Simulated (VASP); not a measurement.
A convergence study with VASP on PbO (litharge): a few settings are varied, all else stays as given below, so the limit is that of these other settings. The cell's lengths are 1 % over those of the tabulated start and one atom is moved, so it is off equilibrium.

```xyz
4
Lattice="4.0198 0.0000 0.0000 0.0000 4.0198 0.0000 0.0000 0.0000 5.0702" Properties=species:S:1:pos:R:3 pbc="T T T"
Pb     2.0099     0.0000     3.8787
Pb     0.0000     2.0099     1.1915
O      2.0099     2.0099     0.0000
O      0.0606     0.0000     0.0000
```

The numbers are results of PBE GGA, VASP's PBE PAW potentials (set 64) (plane waves; VASP), not measurements. The last row used: ADDGRID = .TRUE., 600 eV cut-off, 6×6×5 Γ-centred mesh, Gaussian smearing of 0.050 eV, potentials Pb_d O.

Unless said otherwise, spin-orbit coupling is left out, though it shifts the bands of the heavy elements here. Gaps are read on the run's mesh, which can miss a band edge.

| setting | E (eV/atom) | pressure (GPa) | largest force (eV/Å) | gap on the mesh (eV) | plane waves |
|---|---|---|---|---|---|
| ADDGRID = unset, ENCUT = 300, PREC = Low | -5.4311 | -16.58 | 0.358 | 1.290 | 988 |
| ADDGRID = unset, ENCUT = 300, PREC = Normal | -5.4304 | -16.58 | 0.346 | 1.289 | 988 |
| ADDGRID = .TRUE., ENCUT = 300, PREC = Normal | -5.4303 | -16.59 | 0.347 | 1.289 | 988 |
| ADDGRID = .TRUE., ENCUT = 300, PREC = Accurate | -5.4288 | -16.59 | 0.341 | 1.290 | 988 |
| ADDGRID = unset, ENCUT = 400, PREC = Low | -5.3750 | -0.20 | 0.411 | 1.316 | 1521 |
| ADDGRID = unset, ENCUT = 400, PREC = Normal | -5.3741 | -0.21 | 0.400 | 1.315 | 1521 |
| ADDGRID = .TRUE., ENCUT = 400, PREC = Normal | -5.3741 | -0.22 | 0.400 | 1.315 | 1521 |
| ADDGRID = .TRUE., ENCUT = 400, PREC = Accurate | -5.3733 | -0.25 | 0.401 | 1.315 | 1521 |
| ADDGRID = unset, ENCUT = 500, PREC = Low | -5.3656 | 2.18 | 0.407 | 1.310 | 2122 |
| ADDGRID = unset, ENCUT = 500, PREC = Normal | -5.3646 | 2.16 | 0.395 | 1.310 | 2122 |
| ADDGRID = .TRUE., ENCUT = 500, PREC = Normal | -5.3646 | 2.16 | 0.395 | 1.310 | 2122 |
| ADDGRID = .TRUE., ENCUT = 500, PREC = Accurate | -5.3646 | 2.15 | 0.395 | 1.309 | 2122 |
| ADDGRID = unset, ENCUT = 600, PREC = Low | -5.3667 | 2.16 | 0.407 | 1.310 | 2772 |
| ADDGRID = unset, ENCUT = 600, PREC = Normal | -5.3657 | 2.15 | 0.395 | 1.310 | 2772 |
| ADDGRID = .TRUE., ENCUT = 600, PREC = Normal | -5.3657 | 2.15 | 0.395 | 1.310 | 2772 |
| ADDGRID = .TRUE., ENCUT = 600, PREC = Accurate | -5.3657 | 2.15 | 0.395 | 1.310 | 2772 |

Left out are rungs that failed or repeat a setting and relaxations that didn't move; long series are thinned to 24 rows.

The compound is PbO in the litharge structure. The cell was not relaxed at this level, it is distorted from the ideal structure.
